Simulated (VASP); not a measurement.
# CsHgCl3 (Pm-3m) in VASP: single point with r2SCAN

Aim: the single point of CsHgCl3 with r2SCAN.

All numbers are computed with VASP 6.6.1; they aren't measurements. Logs are shortened: lines on timing, memory, paths and dates and some standing lists are left out, and cuts for length are marked.

## 1. The cell of the first run

It takes space group Pm-3m (No. 221, cubic). The conventional cell has a = 5.527 Å, b = 5.527 Å, c = 5.527 Å, α = 90.00°, β = 90.00°, γ = 90.00°. Cs (site symmetry m-3m) has 12 Cl at 3.91 Å and 8 Hg at 4.79 Å within 5.1 Å. Within 3.6 Å of Hg (site symmetry m-3m) lie 6 Cl at 2.76 Å. Cl (site symmetry 4/mmm) has 2 Hg at 2.76 Å within 3.6 Å.

## 2. Single point, r2SCAN

File POSCAR:

```
CsHgCl3
1.0
    5.5274170000      0.0000000000      0.0000000000
    0.0000000000      5.5274170000      0.0000000000
    0.0000000000      0.0000000000      5.5274170000
Cs Hg Cl
1 1 3
Direct
    0.0000000000      0.0000000000      0.0000000000
    0.5000000000      0.5000000000      0.5000000000
    0.0000000000      0.5000000000      0.5000000000
    0.5000000000      0.0000000000      0.5000000000
    0.5000000000      0.5000000000      0.0000000000
```

File INCAR.step1:

```
ALGO = Normal
EDIFF = 1E-5
ENCUT = 550
GGA = PE
GGA_COMPAT = F
ISMEAR = 1
LASPH = T
LCHARG = F
LREAL = F
LWAVE = T
NBANDS = 29
NELM = 120
PREC = Accurate
SIGMA = 0.0102
```

File INCAR.step2:

```
ALGO = Normal
EDIFF = 1E-6
ENCUT = 550
GGA_COMPAT = F
ISIF = 2
ISMEAR = 1
ISTART = 1
LASPH = T
LCHARG = T
LELF = T
LMIXTAU = T
LREAL = F
LVHAR = T
LWAVE = F
METAGGA = R2SCAN
NBANDS = 29
NELM = 120
PREC = Accurate
SIGMA = 0.0102
```

File KPOINTS:

```
k-points
0
Gamma
  5 5 5
```

Potentials or basis: VASP PAW PBE potentials, release 64 (Cs_sv, Hg, Cl).

Launch:

```console
$ cat potpaw_PBE.64/Cs_sv/POTCAR potpaw_PBE.64/Hg/POTCAR potpaw_PBE.64/Cl/POTCAR > POTCAR
$ cp INCAR.step1 INCAR
$ mpirun -np 1 vasp_std > vasp.out
$ cp INCAR.step2 INCAR
$ mpirun -np 1 vasp_std > vasp.out
```

OUTCAR:

```text
EDIFF = 1E-6
   ENCUT = 550
   ISIF = 2
   ISMEAR = 1
   ISTART = 1
   LASPH = T
   LREAL = F
   METAGGA = R2SCAN
   NELM = 120
   PREC = Accurate

 ion  position               nearest neighbor table
   1  0.000  0.000  0.000-
   2  0.500  0.500  0.500-   3 2.76   4 2.76   5 2.76   5 2.76   4 2.76   3 2.76
   3  0.000  0.500  0.500-   2 2.76   2 2.76
   4  0.500  0.000  0.500-   2 2.76   2 2.76
   5  0.500  0.500  0.000-   2 2.76   2 2.76

  LATTYP: Found a simple cubic cell.
 ALAT       =     5.5274170000

  Lattice vectors:

 A1 = (   5.5274170000,   0.0000000000,   0.0000000000)
 A2 = (   0.0000000000,   5.5274170000,   0.0000000000)
 A3 = (   0.0000000000,   0.0000000000,   5.5274170000)

Analysis of symmetry for initial positions (statically):
=====================================================================
 Subroutine PRICEL returns:
 Original cell was already a primitive cell.

 Routine SETGRP: Setting up the symmetry group for a
 simple cubic supercell.

 Subroutine GETGRP returns: Found 48 space group operations
 (whereof 48 operations were pure point group operations)
 out of a pool of 48 trial point group operations.

The static configuration has the point symmetry O_h .

Analysis of symmetry for dynamics (positions and initial velocities):
=====================================================================
 Subroutine PRICEL returns:
 Original cell was already a primitive cell.

 Routine SETGRP: Setting up the symmetry group for a
 simple cubic supercell.

 Subroutine GETGRP returns: Found 48 space group operations
 (whereof 48 operations were pure point group operations)
 out of a pool of 48 trial point group operations.

The dynamic configuration has the point symmetry O_h .

 Subroutine INISYM returns: Found 48 space group operations
 (whereof 48 operations are pure point group operations),
 and found     1 'primitive' translations

----------------------------------------------------------------------------------------

                                     Primitive cell

  volume of cell :     168.8755

  direct lattice vectors                    reciprocal lattice vectors
     5.527417000  0.000000000  0.000000000     0.180916330  0.000000000  0.000000000
     0.000000000  5.527417000  0.000000000     0.000000000  0.180916330  0.000000000
     0.000000000  0.000000000  5.527417000     0.000000000  0.000000000  0.180916330

  length of vectors
     5.527417000  5.527417000  5.527417000     0.180916330  0.180916330  0.180916330

  position of ions in fractional coordinates (direct lattice)
     0.000000000  0.000000000  0.000000000
     0.500000000  0.500000000  0.500000000
     0.000000000  0.500000000  0.500000000
     0.500000000  0.000000000  0.500000000
     0.500000000  0.500000000  0.000000000

  ion indices of the primitive-cell ions
   primitive index   ion index
                 1           1
                 2           2
                 3           3
                 4           4
                 5           5

----------------------------------------------------------------------------------------

 KPOINTS: k-points

Automatic generation of k-mesh.
 Grid dimensions read from file:
 generate k-points for:    5    5    5

 Generating k-lattice:

  Cartesian coordinates                     Fractional coordinates (reciprocal lattice)
     0.036183266  0.000000000  0.000000000     0.200000000  0.000000000  0.000000000
     0.000000000  0.036183266  0.000000000     0.000000000  0.200000000  0.000000000
     0.000000000  0.000000000  0.036183266     0.000000000  0.000000000  0.200000000

  Length of vectors
     0.036183266  0.036183266  0.036183266

  Shift w.r.t. Gamma in fractional coordinates (k-lattice)
     0.000000000  0.000000000  0.000000000

 Subroutine IBZKPT returns following result:
 ===========================================

 Found     10 irreducible k-points:

 Following reciprocal coordinates:
            Coordinates               Weight
  0.000000  0.000000  0.000000      1.000000
  0.200000  0.000000  0.000000      6.000000
  0.400000  0.000000  0.000000      6.000000
  0.200000  0.200000  0.000000     12.000000
  0.400000  0.200000  0.000000     24.000000
  0.400000  0.400000  0.000000     12.000000
  0.200000  0.200000  0.200000      8.000000
  0.400000  0.200000  0.200000     24.000000
  0.400000  0.400000  0.200000     24.000000
  0.400000  0.400000  0.400000      8.000000
   k-points           NKPTS =     10   k-points in BZ     NKDIM =     10   number of bands    NBANDS=     29
   number of dos      NEDOS =    301   number of ions     NIONS =      5
   total plane-waves  NPLWV =  74088
   dimension x,y,z NGX =    42 NGY =   42 NGZ =   42
   dimension x,y,z NGXF=    84 NGYF=   84 NGZF=   84
   ions per type =               1   1   3
   NGX,Y,Z   is equivalent  to a cutoff of  12.63, 12.63, 12.63 a.u.
   NGXF,Y,Z  is equivalent  to a cutoff of  25.26, 25.26, 25.26 a.u.
 SYSTEM =  unknown system
   PREC   = accura    normal or accurate (medium, high low for compatibility)
   ISTART =      1    job   : 0-new  1-cont  2-samecut
   ICHARG =      0    charge: 1-file 2-atom 10-const
   ISPIN  =      1    spin polarized calculation?
   LNONCOLLINEAR =      F non collinear calculations
   LSORBIT =      F    spin-orbit coupling
   LASPH  =      T    aspherical Exc in radial PAW
   ENCUT  =  550.0 eV  40.42 Ry    6.36 a.u.  10.57 10.57 10.57*2*pi/ulx,y,z
   NELM   =    120;   NELMIN=  2; NELMDL=  0     # of ELM steps
   EDIFF  = 0.1E-05   stopping-criterion for ELM
   LREAL  =      F    real-space projection
   EDIFFG = 0.1E-04   stopping-criterion for IOM
   NSW    =      0    number of steps for IOM
   IBRION =     -1    ionic relax: 0-MD 1-quasi-New 2-CG
   NFREE  =      0    steps in history (QN), initial steepest desc. (CG)
   ISIF   =      2    stress and relaxation
   ISYM   =      2    0-nonsym 1-usesym 2-fastsym
   POTIM  = 0.5000    time-step for ionic-motion
   TEBEG  =    0.0;   TEEND  =   0.0 temperature during run
   PSTRESS=    0.0 pullay stress
   NELECT =      42.0000    total number of electrons
   NUPDOWN=      -1.0000    fix difference up-down
   EMIN   =  10.00;   EMAX   =-10.00  energy-range for DOS
   EFERMI =   0.00;   METHOD = LEGACY
   ISMEAR =     1;   SIGMA  =   0.01  broadening in eV -4-tet -1-fermi 0-gaus
   EFERMI_NEDOS =   21; number of points for ismear=-14 and -15
   IALGO  =     38    algorithm
   IMIX   =      4    mixing-type and parameters
     AMIX     =   0.40;   BMIX     =  1.00
     AMIX_MAG =   1.60;   BMIX_MAG =  1.00
  volume/ion in A,a.u.               =      33.78       227.93
  Fermi-wavevector in a.u.,A,eV,Ry     =   1.029522  1.945515 14.421031  1.059916
  Thomas-Fermi vector in A             =   2.163574
   LORBIT       =      0    0 simple, 1 ext, 2 COOP (PROOUT), +10 PAW based schemes
   METAGGA = R2SCAN    functional components
   LHFCALC =     F    Hartree Fock is set to
   AEXX    =    0.0000 exact exchange contribution
   IVDW    =     0    specifies the selected vdW correction
   LEPSILON=     F    determine dielectric tensor
   LRPA    =     F    only Hartree local field effects (RPA)
 non-spin polarized calculation
 Methfessel and Paxton  Order N= 1 SIGMA  =   0.01
  energy-cutoff  :      550.00
  volume of cell :      168.88
 maximum number of plane-waves:      4973
 NGX is ok and might be reduce to    42
   NGX = 21   NGY = 21   NGZ = 21

 number of electron      41.9999985 magnetization

 Free energy of the ion-electron system (eV)
  ---------------------------------------------------
  ext. energy  EPLUGINS =         0.00000000
  ---------------------------------------------------
  free energy    TOTEN  =       -99.33797842 eV

  energy without entropy =      -99.33798315  energy(sigma->0) =      -99.33798000

 E-fermi :  -1.1809     XC(G=0):  -8.3654

 val. band max:       -1.2318264825   @ k =   0.4000   0.4000   0.0000
 cond. band min:      -1.1723444615   @ k =   0.0000   0.0000   0.0000
 fundamental gap:      0.0594820210
 Fermi energy:        -1.1809316599

 k-point     1 :       0.0000    0.0000    0.0000
  band No.  band energies     occupation
      1     -21.0323      2.00000
      2     -15.0985      2.00000
      3     -14.7296      2.00000
      4     -14.7296      2.00000
      5      -7.4763      2.00000
      6      -7.4763      2.00000
[... 21 lines left out ...]
     28       6.8264      0.00000
     29      10.0154      0.00000

 k-point     2 :       0.2000    0.0000    0.0000
  band No.  band energies     occupation
      1     -21.0312      2.00000
      2     -15.0645      2.00000
      3     -14.7401      2.00000
      4     -14.7287      2.00000
      5      -7.4709      2.00000
      6      -7.4698      2.00000
[... 21 lines left out ...]
     28       7.0738      0.00000
     29       9.1335      0.00000

 k-point     3 :       0.4000    0.0000    0.0000
  band No.  band energies     occupation
      1     -21.0294      2.00000
      2     -15.0036      2.00000
      3     -14.7617      2.00000
      4     -14.7272      2.00000
      5      -7.4628      2.00000
      6      -7.4592      2.00000
[... 21 lines left out ...]
     28       7.5664      0.00000
     29       7.5664      0.00000

 k-point     4 :       0.2000    0.2000    0.0000
  band No.  band energies     occupation
      1     -21.0302      2.00000
      2     -15.0294      2.00000
      3     -14.7437      2.00000
      4     -14.7339      2.00000
      5      -7.4845      2.00000
      6      -7.4623      2.00000
[... 21 lines left out ...]
     28       7.2387      0.00000
     29       8.6106      0.00000

 k-point     5 :       0.4000    0.2000    0.0000
  band No.  band energies     occupation
      1     -21.0285      2.00000
      2     -14.9656      2.00000
      3     -14.7628      2.00000
      4     -14.7350      2.00000
      5      -7.4806      2.00000
      6      -7.4635      2.00000
[... 21 lines left out ...]
     28       7.4731      0.00000
     29       7.6146      0.00000

 k-point     6 :       0.4000    0.4000    0.0000
  band No.  band energies     occupation
      1     -21.0270      2.00000
      2     -14.8921      2.00000
      3     -14.7662      2.00000
      4     -14.7566      2.00000
      5      -7.4948      2.00000
      6      -7.4841      2.00000
[... 21 lines left out ...]
     28       7.7668      0.00000
     29       7.7769      0.00000

 k-point     7 :       0.2000    0.2000    0.2000
  band No.  band energies     occupation
      1     -21.0292      2.00000
      2     -14.9941      2.00000
      3     -14.7424      2.00000
      4     -14.7424      2.00000
      5      -7.4877      2.00000
      6      -7.4877      2.00000
[... 21 lines left out ...]
     28       7.4346      0.00000
     29       8.5606      0.00000

 k-point     8 :       0.4000    0.2000    0.2000
  band No.  band energies     occupation
      1     -21.0277      2.00000
      2     -14.9292      2.00000
      3     -14.7626      2.00000
      4     -14.7402      2.00000
      5      -7.4930      2.00000
      6      -7.4921      2.00000
[... 21 lines left out ...]
     28       7.6481      0.00000
     29       7.9371      0.00000

 k-point     9 :       0.4000    0.4000    0.2000
  band No.  band energies     occupation
      1     -21.0263      2.00000
      2     -14.8594      2.00000
      3     -14.7642      2.00000
      4     -14.7564      2.00000
      5      -7.5153      2.00000
      6      -7.5117      2.00000
[... 21 lines left out ...]
     28       7.7306      0.00000
     29       7.9770      0.00000

 k-point    10 :       0.4000    0.4000    0.4000
  band No.  band energies     occupation
      1     -21.0251      2.00000
      2     -14.8004      2.00000
      3     -14.7609      2.00000
      4     -14.7609      2.00000
      5      -7.5483      2.00000
      6      -7.5483      2.00000
[... 21 lines left out ...]
     28       7.8584      0.00000
     29       7.8584      0.00000

------------------------ aborting loop because EDIFF is reached ----------------------------------------

  FORCE on cell =-STRESS in cart. coord.  units (eV):
  Direction    XX          YY          ZZ          XY          YZ          ZX
  --------------------------------------------------------------------------------------
  -------------------------------------------------------------------------------------
  Total       -2.9189531     -2.9189531     -2.9189531     -0.0000000      0.0000000     -0.0000000
  in kB      -27.6930636    -27.6930636    -27.6930636     -0.0000000      0.0000000     -0.0000000
  external PRESSURE =     -27.6930636 kB  Pullay stress =       0.0000000 kB

 VOLUME and BASIS-vectors are now :
 -----------------------------------------------------------------------------
  energy-cutoff  :      550.00
  volume of cell :      168.88
      direct lattice vectors                 reciprocal lattice vectors
     5.527417000  0.000000000  0.000000000     0.180916330  0.000000000  0.000000000
     0.000000000  5.527417000  0.000000000     0.000000000  0.180916330  0.000000000
     0.000000000  0.000000000  5.527417000     0.000000000  0.000000000  0.180916330

 POSITION                                       TOTAL-FORCE (eV/Angst)
 -----------------------------------------------------------------------------------
      0.00000      0.00000      0.00000         0.000000      0.000000      0.000000
      2.76371      2.76371      2.76371         0.000000      0.000000      0.000000
      0.00000      2.76371      2.76371         0.000000      0.000000      0.000000
      2.76371      0.00000      2.76371         0.000000      0.000000      0.000000
      2.76371      2.76371      0.00000         0.000000      0.000000      0.000000
 -----------------------------------------------------------------------------------
    total drift:                                0.000000     -0.000000     -0.000000

  FREE ENERGIE OF THE ION-ELECTRON SYSTEM (eV)
  ---------------------------------------------------
  free  energy   TOTEN  =       -99.3379784182 eV

  energy  without entropy=      -99.3379831493  energy(sigma->0) =      -99.33798000
```

Wall time 3.2 min (1 thread of Intel Xeon 8481C, shared host); peak memory 0.31 GiB.

What came out:

| Quantity | Value |
| --- | --- |
| Free energy | -99.3380 eV |
| Pressure | -2.8 GPa |
| Band gap on the k mesh | 0.06 eV (least direct gap 0.74 eV) |

Levels at points of the mesh, in eV from the valence-band top:
```tsv
k point	band 17	band 18	band 19	band 20	band 21	band 22	band 23	band 24	band 25	band 26
(0.00, 0.00, 0.00)	-0.84	-0.84	-0.68	-0.68	-0.68	0.06	6.15	6.77	6.77	8.06
```

Caveat: the PAW data sets were made with another functional, which shifts forces and pressure a little; spin-orbit coupling is left out, which moves the levels of the heavy elements; an odd mesh through Γ misses points on the zone boundary, where band edges can lie.
